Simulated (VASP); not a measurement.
Write the native input for VASP 6.6.1 that does the following.

* Task: single point
* Functional: PBE
* Dispersion: D3(BJ)
* Potentials or basis: VASP PAW PBE potentials, release 64 (Ti_sv, S, Se)
* Cutoff: 520 eV
* k mesh: 6 × 6 × 1
* Occupations: gaussian, width 0.1 eV
* Spin: no spin polarisation
* Dipole correction: yes
* Further INCAR settings: ALGO = Fast; EDIFF = 1e-06; NBANDS = 19

The structure of TiSeS lies in POSCAR:

```
TiSeS
1.0
    3.4202897947      0.0000000000      0.0000000000
   -1.7101448974      2.9620578505      0.0000000000
    0.0000000000      0.0000000000     32.0000000000
Ti S Se
1 1 1
Direct
    0.0000000000      0.0000000000      0.5029365624
    0.3333333333      0.6666666667      0.5454187974
    0.6666666667      0.3333333333      0.4516446402
```

The cell was built by a generator and needn't be a form met in nature.

These files were run (other wordings do the same):

INCAR

```
ALGO = Fast ; DIPOL = 0.5 0.5 0.500
EDIFF = 1E-6 ; ENCUT = 520
GGA = PE ; IDIPOL = 3
ISIF = 2 ; ISMEAR = 0
IVDW = 12 ; LASPH = True
LCHARG = False ; LDIPOL = True
LREAL = False ; LWAVE = False
NBANDS = 19 ; NELM = 100
PREC = Accurate ; SIGMA = 0.1
```

KPOINTS

```
k-points
0
Gamma
  6 6 1
```

Potentials or basis: VASP PAW PBE potentials, release 64 (Ti_sv, S, Se).

Command:

```console
$ cat potpaw_PBE.64/Ti_sv/POTCAR potpaw_PBE.64/S/POTCAR potpaw_PBE.64/Se/POTCAR > POTCAR
$ mpirun -np 1 vasp_std > vasp.out
```

Results of the run:

```
Largest force              : 0.015 eV/Å
Band gap on the k mesh     : none (metal or under the smearing width)
Dispersion energy per atom : -0.293 eV
```

It took 2.2 min on 1 thread of Intel(R) Xeon(R) Platinum 8259CL CPU @ 2.50GHz (Skylake/Cascade Lake), on a shared host, peak memory 0.47 GiB.
